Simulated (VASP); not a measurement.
These are revPBE GGA, VASP's PBE PAW potentials (set 64) (plane waves; VASP) values and carry that method's errors.

VASP input:

### KPOINTS
```
Automatic mesh
0
Gamma
11 11 9
0 0 0
```

INCAR:
```
SYSTEM=Li3N
PREC=Accurate; ENCUT=400; LREAL=F
LASPH=T
EDIFF=1E-6; NELM=100; ALGO=Normal
ISMEAR=0; SIGMA=0.01
GGA=RE
IBRION=2; NSW=50; ISIF=2
EDIFFG=-0.1
LWAVE=F; LCHARG=F
```

POSCAR:
```
Li3N
1
    3.6097300000     0.0000000000     0.0000000000
   -1.8048650000     3.1261180000     0.0000000000
    0.0000000000     0.0000000000     3.8546400000
Li N
3 1
Direct
 -0.0076790000  -0.0076250000   0.4975700000
  0.3392740000   0.6717230000  -0.0030830000
  0.6686050000   0.3301580000  -0.0028470000
 -0.0002000000   0.0057430000   0.0083590000
```

POTCAR, in this order: Li_sv N (PBE.64 set). Program: vasp_std.

Task: What does the run give for the energy per atom (σ→0)?

Result: 
```yaml
energy per atom (σ→0): -3.709 eV/atom
```

OSZICAR:
```
...
   3 F= -.14835555E+02 E0= -.14835555E+02  d E =-.140788E-01
       N       E                     dE             d eps       ncg     rms          rms(c)
DAV:   1    -0.148362897822E+02   -0.73498E-03   -0.38010E-01 11990   0.707E+00    0.386E-02
DAV:   2    -0.148367548567E+02   -0.46507E-03   -0.50618E-03 14455   0.752E-01    0.246E-02
DAV:   3    -0.148367528990E+02    0.19578E-05   -0.27668E-04 18778   0.149E-01    0.975E-03
DAV:   4    -0.148367510084E+02    0.18905E-05   -0.19750E-05 14581   0.410E-02    0.381E-03
DAV:   5    -0.148367515242E+02   -0.51581E-06   -0.20891E-06 13692   0.147E-02
   4 F= -.14836752E+02 E0= -.14836752E+02  d E =-.119648E-02
```

The structure comes from a computed database's Li3N entry; how it stands against other phases isn't given here. In the starting cell atoms are displaced from their ideal sites. This run relaxes the ions in a fixed cell. The run is one of a series of settings (EDIFFG = -0.1, IBRION = 2, NSW = 50 against the base run), some of them coarse on purpose.
